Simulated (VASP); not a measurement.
Method: RPBE GGA, VASP's PBE PAW potentials (set 64) (plane waves; VASP 6.6.1).

The input files of a VASP run:

### POSCAR
```
CoSi2
1
    0.0000000000     2.6919294283     2.6919294283
    2.6919294283     0.0000000000     2.6919294283
    2.6919294283     2.6919294283     0.0000000000
Co Si
1 2
Direct
  0.0000000000   0.0000000000   0.0000000000
  0.2500000000   0.2500000000   0.2500000000
  0.7500000000   0.7500000000   0.7500000000
```

File KPOINTS:
```
k-points along high-symmetry lines
15
Line-mode
Reciprocal
  0.000000   0.000000   0.000000 ! GAMMA
  0.500000   0.000000   0.500000 ! X

  0.500000   0.000000   0.500000 ! X
  0.625000   0.250000   0.625000 ! U

  0.375000   0.375000   0.750000 ! K
  0.000000   0.000000   0.000000 ! GAMMA

  0.000000   0.000000   0.000000 ! GAMMA
  0.500000   0.500000   0.500000 ! L

  0.500000   0.500000   0.500000 ! L
  0.500000   0.250000   0.750000 ! W

  0.500000   0.250000   0.750000 ! W
  0.500000   0.000000   0.500000 ! X
```

**INCAR**
```
LORBIT  =  11
EDIFF  =  1E-7
ALGO  =  Normal   # blocked Davidson
ISMEAR  =  0   # Gaussian
LREAL  =  F
LCHARG  =  F
SIGMA  =  0.05   # width (eV)
PREC  =  Accurate
LASPH  =  T   # aspherical one-centre terms
LWAVE  =  F
NELM  =  100   # most electronic steps
ENCUT  =  520   # plane-wave cut-off (eV)
GGA  =  RP   # RPBE
SYSTEM  =  CoSi2
ICHARG  =  11
LMAXMIX  =  4   # l cut-off of mixed one-centre charges
```

POTCAR, in this order: Co Si (PBE.64 set). Program: vasp_std. Read from the step before: CHGCAR.

Output of the run:

File OSZICAR:
```
       N       E                     dE             d eps       ncg     rms          rms(c)
DAV:   1     0.698388212753E+02    0.69839E+02   -0.71279E+03  2160   0.135E+03
DAV:   2    -0.138443123474E+02   -0.83683E+02   -0.78558E+02  2188   0.253E+02
DAV:   3    -0.176475971019E+02   -0.38033E+01   -0.36060E+01  2800   0.616E+01
DAV:   4    -0.177285464892E+02   -0.80949E-01   -0.80380E-01  2724   0.810E+00
DAV:   5    -0.177308961778E+02   -0.23497E-02   -0.23486E-02  2852   0.143E+00
DAV:   6    -0.177310020210E+02   -0.10584E-03   -0.10584E-03  3120   0.258E-01
DAV:   7    -0.177310034589E+02   -0.14380E-05   -0.14381E-05  2896   0.251E-02
DAV:   8    -0.177310034923E+02   -0.33325E-07   -0.32526E-07  2192   0.341E-03
   1 F= -.17731003E+02 E0= -.17730178E+02  d E =-.165158E-02
```

OUTCAR:
```
 val. band max:       10.7794644945   @ k =   0.2143   0.2143   0.4286

 cond. band min:      10.7824099967   @ k =   0.0536   0.0536   0.1071



 k-point     1 :       0.0000    0.0000    0.0000
  band No.  band energies     occupation
      1      -3.0262      2.00000
      2       5.9681      2.00000
      3       5.9681      2.00000
      4       5.9681      2.00000
      5       8.1108      2.00000
      6       8.1108      2.00000
      7      10.6728      1.99790
      8      13.3208      0.00000
      9      13.3208      0.00000
     10      13.3227      0.00000
     11      13.3945      0.00000
     12      13.3945      0.00000

 k-point     2 :       0.0357    0.0000    0.0357
  band No.  band energies     occupation
      1      -3.0007      2.00000
      2       5.9182      2.00000
      3       5.9688      2.00000
      4       5.9688      2.00000
      5       8.0877      2.00000
      6       8.1174      2.00000
      7      10.7088      1.96035
      8      12.7188      0.00000
      9      12.7188      0.00000
     10      13.3018      0.00000
     11      13.3757      0.00000
     12      14.0338      0.00000

 k-point     3 :       0.0714    0.0000    0.0714
  band No.  band energies     occupation
      1      -2.9241      2.00000
      2       5.7781      2.00000
      3       5.9714      2.00000
      4       5.9714      2.00000
      5       8.0174      2.00000
      6       8.1370      2.00000
      7      10.8042      0.52147
      8      12.1188      0.00000
      9      12.1188      0.00000
     10      13.0079      0.00000
     11      13.5432      0.00000
     12      14.7436      0.00000

 k-point     4 :       0.1071    0.0000    0.1071
  band No.  band energies     occupation
      1      -2.7967      2.00000
      2       5.5706      2.00000
      3       5.9767      2.00000
      4       5.9767      2.00000
      5       7.8960      2.00000
      6       8.1687      2.00000
      7      10.9297      0.00003
...
```

The density is held fixed in this step, so its total energy and stress have no physical meaning. The occupations, and the band edges printed from them, follow from a Fermi level found on the path's k-points alone; a metal's true Fermi level needs a uniform mesh.

The compound is CoSi2 in the fluorite structure. It was relaxed first. The run is not spin-polarised, so no magnetic state was tried. The electron count is odd and the run is not spin-polarised, which forces a metal.
